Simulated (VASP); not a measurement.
The system is SrIr2.

```
CELL_PARAMETERS angstrom
3.35823 0.00000 0.00000
-1.67911 2.90831 0.00000
0.00000 0.00000 5.49512
ATOMIC_POSITIONS crystal
Sr 0.00000 0.00000 0.00000
Ir 0.66667 0.33333 0.75285
Ir 0.33333 0.66667 0.24715
```

The cell was built by a generator and needn't be a form met in nature.

- Program: VASP 6.6.1
- Task: relaxation of the atoms
- Functional: LDA
- Potentials or basis: VASP PAW LDA potentials, release 64 (Sr_sv, Ir)
- Cutoff: 520 eV
- k mesh: 9 × 9 × 5
- Occupations: methfessel-paxton, width 0.1 eV
- Spin: no spin polarisation

At the start: pressure 41.6 GPa; volume 17.89 Å³/atom.

Question: Where does the relaxation end?

Answer: Over 8 steps the energy falls by 2355.3 meV/atom; space group P-3m1 (No. 164, to 0.05 Å).

The path:
```tsv
step	energy change (eV)	largest force (eV/Å)	pressure (GPa)
1	0.0000	9.0197	41.65
2	-5.9489	4.4140	9.95
3	-6.7996	2.6416	36.64
4	-7.0520	0.5936	20.26
5	-7.0659	0.0174	22.58
6	-7.0617	0.3360	24.07
7	-7.0652	0.1427	22.06
8	-7.0659	0.0010	22.65
```

Final structure:
```
Sr Ir
1.0
     3.35823    0.00000    0.00000
    -1.67911    2.90831    0.00000
     0.00000    0.00000    5.49512
Sr Ir
1 2
Direct
  0.00000 0.00000 0.00000
  0.66667 0.33333 0.63210
  0.33333 0.66667 0.36790
```

Timing: the LDA relaxation behind this (3 atoms in its input) took 3.5 min (wall time) on one MPI rank of Intel Xeon 6975P-C (Granite Rapids). Command: `mpirun -np 1 vasp_std > vasp.out`. The host was shared with other jobs.
